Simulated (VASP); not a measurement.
Data:

```yaml
crystal:
  lattice:
    - [3.18625, 0.00000, 0.00000]
    - [-1.59312, 2.75937, 0.00000]
    - [0.00000, 0.00000, 17.02264]
  atoms:
    - { symbol: W, position: [0.00000, 0.00000, 0.00000] }
    - { symbol: S, position: [0.33333, 0.66667, 0.90772] }
    - { symbol: S, position: [0.33333, 0.66667, 0.09228] }
```

The numbers are results of PBE GGA, VASP's PBE PAW potentials (set 64) (plane waves; VASP 6.6.1), not measurements. Settings: 400 eV cut-off, 6×6×1 Γ-centred mesh, Gaussian smearing of 0.050 eV, potentials W_sv S.

The cell holds a wide vacuum, so values per volume refer to the whole cell.

Q: Estimate the energy per atom (σ→0).

A: 
```yaml
energy per atom (σ→0): -7.890 eV/atom
```

Only differences to runs with the same potentials and settings are physical.

The cell is a sheet with vacuum, built from a database entry that may be metastable or hypothetical.
